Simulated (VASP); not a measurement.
# Band-edge properties of BiSb

Wanted: where the band edges of BiSb lie, how heavy the carriers are and how strain moves the gap. The cell is generated by rule, not measured, and may not be a known phase.

Main program and level: VASP 6.6.1; PBE; plane waves and PAW (Sb, Bi_d), in the first sound run; inputs show where later runs differ.

The structure was built from a prototype and need not be the compound's stable phase.

### Step 1. The starting structure

Symmetry: Fm-3m, No. 225, cubic system. The conventional cell has a = 6.300 Å, b = 6.300 Å, c = 6.300 Å, α = 90.00°, β = 90.00°, γ = 90.00°. Nearest to Sb lie 6 Bi at 3.15 Å. Nearest to Bi lie 6 Sb at 3.15 Å. Farther neighbours are not listed.

### Step 2. Relaxation of the atoms

The cell is kept as given; the atoms are relaxed first, so that no residual force shifts the band edges.

File INCAR:

```
SYSTEM = BiSb
PREC = Accurate
ENCUT = 400
EDIFF = 1E-06
NELM = 100
ISMEAR = 0
SIGMA = 0.02
LREAL = .FALSE.
ALGO = Normal
GGA = PE
NBANDS = 16
LORBIT = 11
LWAVE = .FALSE.
LCHARG = .FALSE.
KPAR = 4
IBRION = 2
NSW = 40
ISIF = 2
EDIFFG = -0.005
```

File POSCAR:

```
BiSb
1.0
    0.0000000000      3.1500000000      3.1500000000
    3.1500000000      0.0000000000      3.1500000000
    3.1500000000      3.1500000000      0.0000000000
Sb Bi
1 1
Direct
    0.0000000000      0.0000000000      0.0000000000
    0.5000000000      0.5000000000      0.5000000000
```

File KPOINTS:

```
Automatic mesh
0
Gamma
8 8 8
0 0 0
```

Potentials, in the order of the species: Sb and Bi_d (PBE family, release 64).

Launch:

```sh
> mpirun -np 4 vasp_std
```

Log:

```text
[banner, memory and clock lines left out]
running    4 mpi-ranks, on    1 nodes
 distrk:  each k-point on    1 cores,    4 groups
 distr:  one band on    1 cores,    1 groups

 POSCAR found type information on POSCAR SbBi
 POSCAR found :  2 types and       2 ions
 LDA part: xc-table for (Slater+PW92), standard interpolation
 POSCAR, INCAR and KPOINTS ok, starting setup
 FFT: planning ... GRIDC
 FFT: planning ... GRID_SOFT
 FFT: planning ... GRID
 WAVECAR not read
 entering main loop
       N       E                     dE             d eps       ncg     rms          rms(c)
DAV:   1     0.136565970236E+03    0.13657E+03   -0.86294E+03   928   0.103E+03
DAV:   2     0.646107840666E+00   -0.13592E+03   -0.13396E+03  1064   0.298E+02
DAV:   3    -0.774409113585E+01   -0.83902E+01   -0.83738E+01  1208   0.828E+01
DAV:   4    -0.794372752506E+01   -0.19964E+00   -0.19962E+00  1216   0.144E+01
DAV:   5    -0.795148222992E+01   -0.77547E-02   -0.77547E-02  1264   0.234E+00    0.211E+00
DAV:   6    -0.791677395028E+01    0.34708E-01   -0.14880E-01  1208   0.250E+00    0.117E+00
DAV:   7    -0.791947212825E+01   -0.26982E-02   -0.17248E-02  1200   0.761E-01    0.654E-01
DAV:   8    -0.792055636230E+01   -0.10842E-02   -0.28519E-03  1080   0.410E-01    0.111E-01
DAV:   9    -0.792045763464E+01    0.98728E-04   -0.36082E-04  1160   0.135E-01    0.409E-02
DAV:  10    -0.792046241725E+01   -0.47826E-05   -0.50912E-05  1184   0.379E-02    0.140E-02
DAV:  11    -0.792046377806E+01   -0.13608E-05   -0.23566E-06  1112   0.855E-03    0.414E-03
DAV:  12    -0.792046398688E+01   -0.20881E-06   -0.33005E-07   752   0.403E-03
   1 F= -.79204640E+01 E0= -.79203624E+01  d E =-.792046E+01
 curvature:   0.00 expect dE= 0.000E+00 dE for cont linesearch  0.000E+00
 trial: gam= 0.00000 g(F)=  0.414E-59 g(S)=  0.000E+00 ort = 0.000E+00 (trialstep = 0.100E+01)
 search vector abs. value=  0.100E-09
 reached required accuracy - stopping structural energy minimisation
```

It took 4 s on 4 MPI ranks of Intel Xeon 6975P-C (Granite Rapids), shared host; peak memory 0.64 GiB.

The logs omit lines about the potential files and the build; timing stands in the text.

Parts of OUTCAR (step 2):

```text
ion  position               nearest neighbor table
   1  0.000  0.000  0.000-   2 3.15   2 3.15   2 3.15   2 3.15   2 3.15   2 3.15
   2  0.500  0.500  0.500-   1 3.15   1 3.15   1 3.15   1 3.15   1 3.15   1 3.15

  LATTYP: Found a face centered cubic cell.
 ALAT       =     6.3000000000

 Subroutine GETGRP returns: Found 48 space group operations
 (whereof 48 operations were pure point group operations)

The static configuration has the point symmetry O_h .

 Found     29 irreducible k-points:

   k-points           NKPTS =     29   k-points in BZ     NKDIM =     29   number of bands    NBANDS=     16

   dimension x,y,z NGX =    30 NGY =   30 NGZ =   30
   dimension x,y,z NGXF=    60 NGYF=   60 NGZF=   60

   ENCUT  =  400.0 eV  29.40 Ry    5.42 a.u.   7.26  7.26  7.26*2*pi/ulx,y,z

   NELECT =      20.0000    total number of electrons

 k-points in reciprocal lattice and weights: Automatic mesh
   0.00000000  0.00000000  0.00000000       0.002
   0.12500000  0.00000000  0.00000000       0.016
   0.25000000  0.00000000  0.00000000       0.016
   0.37500000  0.00000000  0.00000000       0.016
   0.50000000  0.00000000  0.00000000       0.008
   0.12500000  0.12500000  0.00000000       0.012
   0.25000000  0.12500000  0.00000000       0.047
   0.37500000  0.12500000  0.00000000       0.047
   0.50000000  0.12500000  0.00000000       0.047
[...]
-0.37500000  0.50000000  0.12500000       0.023
  -0.25000000  0.50000000  0.25000000       0.012

 average (electrostatic) potential at core
       1 -85.5154       2-103.9715

 E-fermi :   7.1160

 k-point     1 :       0.0000    0.0000    0.0000
  band No.  band energies     occupation
    ...
      6      -5.8700      2.00000
      7       1.3564      2.00000
      8       5.6378      2.00000
      9       5.6378      2.00000
     10       5.6378      2.00000
     11      10.4493      0.00000
     12      10.4493      0.00000
     13      10.4493      0.00000
     14      12.2781      0.00000
     15      12.2781      0.00000
    ...

 k-point     2 :       0.1250    0.0000    0.0000
  band No.  band energies     occupation
    ...
      6      -5.7146      2.00000
      7       0.8022      2.00000
      8       5.6851      2.00000
      9       5.6851      2.00000
     10       5.8990      2.00000
     11       9.8162      0.00000
     12       9.8216      0.00000
     13       9.8216      0.00000
     14      12.0382      0.00000
     15      12.5788      0.00000
    ...

 k-point     3 :       0.2500    0.0000    0.0000
  band No.  band energies     occupation
    ...
      6      -5.2598      2.00000
      7      -0.4091      2.00000
      8       5.8549      2.00000
      9       5.8549      2.00000
     10       6.3068      2.00000
     11       8.6843      0.00000
     12       8.6843      0.00000
     13       8.7459      0.00000
     14      12.4615      0.00000
     15      13.4408      0.00000
    ...

  Total        0.9975202      0.9975202      0.9975202      0.0000000      0.0000000      0.0000000
  in kB       25.5664619     25.5664619     25.5664619      0.0000000      0.0000000      0.0000000
  external PRESSURE =      25.5664619 kB  Pullay stress =       0.0000000 kB

  energy-cutoff  :      400.00
  volume of cell :       62.51
      direct lattice vectors                 reciprocal lattice vectors
     0.000000000  3.150000000  3.150000000    -0.158730159  0.158730159  0.158730159
     3.150000000  0.000000000  3.150000000     0.158730159 -0.158730159  0.158730159
     3.150000000  3.150000000  0.000000000     0.158730159  0.158730159 -0.158730159

 POSITION                                       TOTAL-FORCE (eV/Angst)
 -----------------------------------------------------------------------------------
      0.00000      0.00000      0.00000        -0.000000     -0.000000      0.000000
      3.15000      3.15000      3.15000         0.000000      0.000000     -0.000000
 -----------------------------------------------------------------------------------
    total drift:                                0.000000      0.000000      0.000000

  FREE ENERGIE OF THE ION-ELECTRON SYSTEM (eV)
  ---------------------------------------------------
  free  energy   TOTEN  =        -7.9204639869 eV

  energy  without entropy=       -7.9202607209  energy(sigma->0) =       -7.92036235

 reached required accuracy - stopping structural energy minimisation

 total charge
# of ion       s       p       d       tot
------------------------------------------
    1        1.194   1.191   0.026   2.411
    2        1.558   1.268   9.932  12.758
--------------------------------------------------
tot          2.753   2.458   9.959  15.170

[... 3 further parts left out ...]
```

The k-mesh is coarse for a metal. The run keeps the 48 symmetry operations of its start, so it cannot find a distortion of lower symmetry.

The forces vanish from the start, and no atom moves.

Numbers from this step:

| Quantity | Value |
| --- | --- |
| SCF cycles | 12 |
| electrons | 20 |
| bands | 16 |
| irreducible k-points | 29 |
| symmetry operations | 48 |
| free energy (TOTEN) | -7.920 eV |
| energy at zero smearing | -7.920 eV |
| Fermi energy | 7.116 eV |
| pressure | 2.557 GPa |
| metallic | yes |

### Step 3. Bands on a dense mesh

A dense even mesh and a path are solved together, since either alone can miss a band edge.

Edit INCAR of step 2 so:

```diff
@@ -10,3 +10,3 @@
 GGA = PE
-NBANDS = 16
+NBANDS = 22
 LORBIT = 11
@@ -15,5 +15,2 @@
 KPAR = 4
-IBRION = 2
-NSW = 40
 ISIF = 2
-EDIFFG = -0.005
```

POSCAR is that of step 2.

File KPOINTS:

```
Automatic mesh
0
Gamma
12 12 12
0 0 0
```

File KPOINTS_OPT:

```
Line mode
24
Line-mode
Reciprocal
  0.00000000   0.00000000   0.00000000 GAMMA
  0.50000000   0.00000000   0.50000000 X

  0.50000000   0.00000000   0.50000000 X
  0.50000000   0.25000000   0.75000000 W

  0.50000000   0.25000000   0.75000000 W
  0.37500000   0.37500000   0.75000000 K

  0.37500000   0.37500000   0.75000000 K
  0.00000000   0.00000000   0.00000000 GAMMA

  0.00000000   0.00000000   0.00000000 GAMMA
  0.50000000   0.50000000   0.50000000 L

  0.50000000   0.50000000   0.50000000 L
  0.62500000   0.25000000   0.62500000 U

  0.62500000   0.25000000   0.62500000 U
  0.50000000   0.25000000   0.75000000 W

  0.50000000   0.25000000   0.75000000 W
  0.50000000   0.50000000   0.50000000 L

  0.50000000   0.50000000   0.50000000 L
  0.37500000   0.37500000   0.75000000 K

  0.62500000   0.25000000   0.62500000 U
  0.50000000   0.00000000   0.50000000 X
```

Launch:

```sh
> mpirun -np 4 vasp_std
```

Log:

```text
[... set-up lines as in an earlier step ...]
 entering main loop
       N       E                     dE             d eps       ncg     rms          rms(c)
DAV:   1     0.154166046873E+03    0.15417E+03   -0.81162E+03  3196   0.751E+02
DAV:   2     0.434902384201E+01   -0.14982E+03   -0.14448E+03  3346   0.251E+02
DAV:   3    -0.761998849018E+01   -0.11969E+02   -0.11906E+02  3902   0.733E+01
DAV:   4    -0.794413150793E+01   -0.32414E+00   -0.32401E+00  3724   0.132E+01
DAV:   5    -0.795722152156E+01   -0.13090E-01   -0.13089E-01  4314   0.250E+00    0.211E+00
DAV:   6    -0.792609479146E+01    0.31127E-01   -0.11544E-01  4534   0.180E+00    0.116E+00
DAV:   7    -0.792893737680E+01   -0.28426E-02   -0.14036E-02  3882   0.514E-01    0.655E-01
DAV:   8    -0.793011127196E+01   -0.11739E-02   -0.23122E-03  3690   0.258E-01    0.112E-01
DAV:   9    -0.792999033998E+01    0.12093E-03   -0.36685E-04  3872   0.946E-02    0.383E-02
DAV:  11    -0.792999971014E+01    0.12202E-05   -0.81083E-06  3980   0.157E-02    0.185E-03
DAV:  12    -0.792999966778E+01    0.42361E-07   -0.11016E-06  3042   0.427E-03
   1 F= -.79299997E+01 E0= -.79298558E+01  d E =-.287648E-03
 Start KPOINTS_OPT (optional k-point list driver)
k-point batch [1-72\240]
       N       E                     dE             ncg
DAV:   1     0.128007565833E+04   -0.34263E+05     3216
DAV:   2    -0.951211519715E+04   -0.10792E+05     3360
DAV:   3    -0.103565351951E+05   -0.84442E+03     4040
DAV:   4    -0.103782530880E+05   -0.21718E+02     3902
DAV:   5    -0.103790876873E+05   -0.83460E+00     4190
DAV:   6    -0.103791260810E+05   -0.38394E-01     4378
DAV:   7    -0.103791265708E+05   -0.48980E-03     4438
DAV:   8    -0.103791265833E+05   -0.12490E-04     3428
DAV:   9    -0.103791265843E+05   -0.97120E-06     2704
[...]
k-point batch [217-240\240]
       N       E                     dE             ncg
DAV:   1     0.250610075628E+05   -0.14278E+05     1064
DAV:   2     0.215425672692E+05   -0.35184E+04     1102
DAV:   3     0.212685800757E+05   -0.27399E+03     1402
DAV:   4     0.212617151293E+05   -0.68649E+01     1360
DAV:   5     0.212614250573E+05   -0.29007E+00     1310
DAV:   6     0.212614115713E+05   -0.13486E-01     1504
DAV:   7     0.212614114356E+05   -0.13561E-03     1392
DAV:   8     0.212614114335E+05   -0.21228E-05     1242
DAV:   9     0.212614114334E+05   -0.96617E-07      794
```

Wall time 23 s (4 MPI ranks); peak memory 0.92 GiB.

From OUTCAR (step 3):

```text
The static configuration has the point symmetry O_h .

 Found     72 irreducible k-points:

   k-points           NKPTS =     72   k-points in BZ     NKDIM =     72   number of bands    NBANDS=     22

   NELECT =      20.0000    total number of electrons

 E-fermi :   7.1320

 k-point     1 :       0.0000    0.0000    0.0000
  band No.  band energies     occupation
    ...
      6      -5.8661      2.00000
      7       1.3537      2.00000
      8       5.6367      2.00000
      9       5.6367      2.00000
     10       5.6367      2.00000
     11      10.4498      0.00000
     12      10.4498      0.00000
     13      10.4498      0.00000
     14      12.2773      0.00000
     15      12.2773      0.00000
    ...

 k-point     2 :       0.0833    0.0000    0.0000
  band No.  band energies     occupation
    ...
      6      -5.7968      2.00000
      7       1.0929      2.00000
      8       5.6571      2.00000
      9       5.6571      2.00000
     10       5.7663      2.00000
     11      10.1339      0.00000
     12      10.1407      0.00000
     13      10.1407      0.00000
     14      12.1027      0.00000
     15      12.4120      0.00000
    ...

  Total        0.9738481      0.9738481      0.9738481      0.0000000     -0.0000000     -0.0000000
  in kB       24.9597440     24.9597440     24.9597440      0.0000000     -0.0000000     -0.0000000
  external PRESSURE =      24.9597440 kB  Pullay stress =       0.0000000 kB

 POSITION                                       TOTAL-FORCE (eV/Angst)
 -----------------------------------------------------------------------------------
      0.00000      0.00000      0.00000         0.000000     -0.000000     -0.000000
      3.15000      3.15000      3.15000         0.000000      0.000000      0.000000
 -----------------------------------------------------------------------------------
    total drift:                                0.000000      0.000000      0.000000

  FREE ENERGIE OF THE ION-ELECTRON SYSTEM (eV)
  ---------------------------------------------------
  free  energy   TOTEN  =        -7.9299996678 eV

  energy  without entropy=       -7.9297120200  energy(sigma->0) =       -7.92985584

 total charge
# of ion       s       p       d       tot
------------------------------------------
    1        1.198   1.183   0.027   2.409
    2        1.554   1.277   9.932  12.763
--------------------------------------------------
tot          2.752   2.460   9.959  15.171

[... 6 parts as in an earlier step ...]

[... 6 further parts left out ...]
```

This step gave:

* bands: 22
* irreducible k-points: 72
* free energy (TOTEN): -7.930 eV
* energy at zero smearing: -7.930 eV
* Fermi energy: 7.132 eV
* pressure: 2.496 GPa

Electronic bands along the path, in eV, zero at the Fermi level; # counts the bands kept:

| point | #1 | #2 | #3 | #4 | #5 | #6 | #7 | #8 |
| --- | --- | --- | --- | --- | --- | --- | --- | --- |
| Γ | -5.78 | -1.50 | -1.50 | -1.50 | 3.32 | 3.32 | 3.32 | 5.15 |
| 0.48 of the way | -7.26 | -2.53 | -2.53 | -1.64 | 2.10 | 3.33 | 4.08 | 4.08 |
| X | -7.97 | -5.39 | -3.38 | -3.38 | 2.45 | 5.33 | 5.33 | 7.39 |
| 0.52 of the way | -8.48 | -5.15 | -3.83 | -2.18 | 3.15 | 3.35 | 5.59 | 6.91 |
| W | -8.88 | -4.58 | -4.58 | 0.07 | 0.41 | 5.27 | 5.27 | 6.26 |
| 0.52 of the way | -8.85 | -4.87 | -3.85 | -1.32 | 1.87 | 4.37 | 5.15 | 6.33 |
| K | -8.84 | -4.96 | -2.81 | -2.61 | 3.38 | 3.58 | 4.21 | 6.53 |
| 0.52 of the way | -7.79 | -2.91 | -0.28 | 0.02 | 0.19 | 0.49 | 4.17 | 4.99 |
| Γ | -5.78 | -1.50 | -1.50 | -1.50 | 3.32 | 3.32 | 3.32 | 5.15 |
| 0.48 of the way | -7.43 | -1.30 | -1.30 | -0.86 | 1.65 | 1.65 | 1.70 | 5.26 |
| L | -9.59 | -0.37 | -0.37 | -0.32 | -0.32 | -0.27 | 0.26 | 8.61 |
| 0.48 of the way | -9.37 | -3.27 | -1.83 | -1.61 | 1.52 | 1.78 | 3.45 | 6.35 |
| U | -8.84 | -4.96 | -2.81 | -2.61 | 3.38 | 3.58 | 4.21 | 6.53 |
| 0.48 of the way | -8.85 | -4.87 | -3.85 | -1.32 | 1.87 | 4.37 | 5.15 | 6.33 |
| W | -8.88 | -4.58 | -4.58 | 0.07 | 0.41 | 5.27 | 5.27 | 6.26 |
| 0.48 of the way | -9.26 | -3.45 | -3.34 | -0.14 | 0.14 | 3.77 | 3.82 | 6.26 |
| L | -9.59 | -0.37 | -0.37 | -0.32 | -0.32 | -0.27 | 0.26 | 8.61 |
| 0.48 of the way | -9.37 | -3.27 | -1.83 | -1.61 | 1.52 | 1.78 | 3.45 | 6.35 |
| K | -8.84 | -4.96 | -2.81 | -2.61 | 3.38 | 3.58 | 4.21 | 6.53 |
| jump to U | -8.84 | -4.96 | -2.81 | -2.61 | 3.38 | 3.58 | 4.21 | 6.53 |
| 0.48 of the way | -8.28 | -5.27 | -3.22 | -3.14 | 2.93 | 4.62 | 4.74 | 7.13 |
| X | -7.97 | -5.39 | -3.38 | -3.38 | 2.45 | 5.33 | 5.33 | 7.39 |

Of the projections kept (Sb, Bi), the largest for each band there; the rest of the weight can lie on other orbitals:

| point | #1 | #2 | #3 | #4 | #5 | #6 | #7 | #8 |
| --- | --- | --- | --- | --- | --- | --- | --- | --- |
| Γ | Sb 0.54 | Bi 0.52 | Bi 0.52 | Bi 0.52 | Bi 0.59 | Bi 0.59 | Bi 0.59 | Sb 0.51 |
| X | Sb 0.76 | Bi 0.56 | Bi 0.55 | Bi 0.55 | Bi 0.56 | Bi 0.55 | Bi 0.55 | Sb 0.51 |
| W | Sb 0.94 | Bi 0.56 | Bi 0.56 | Sb 0.82 | Bi 0.83 | Sb 0.73 | Sb 0.73 | Bi 0.61 |
| K | Sb 0.89 | Bi 0.56 | Bi 0.55 | Bi 0.51 | Bi 0.55 | Sb 0.54 | Bi 0.74 | Sb 0.56 |
| Γ | Sb 0.54 | Bi 0.52 | Bi 0.52 | Bi 0.52 | Bi 0.59 | Bi 0.59 | Bi 0.59 | Sb 0.51 |
| L | Sb 0.90 | Sb 0.90 | Sb 0.90 | Bi 0.95 | Bi 0.95 | Sb 0.59 | Bi 0.58 | Bi 0.70 |

At 2.5 GPa the cell is away from the equilibrium volume of this level: left free, it would expand.

[end of part 1 of 3]

[Lines on the potential files, build, host, timing and source positions are cut from VASP's logs without a mark.]

[Logs are printed without paths, hosts, clocks, repeated set-up lines and the standing remarks that a program may print on its own settings, such as how far it seeks lower states.]

[Hosts, paths, dates, database ids (printed as entryN), source tags and the programs' standing remarks are cut or masked in the printed files.]

[In band tables of VASP the shares of atoms and orbitals are scaled to a sum of 1 inside the atoms' spheres.]
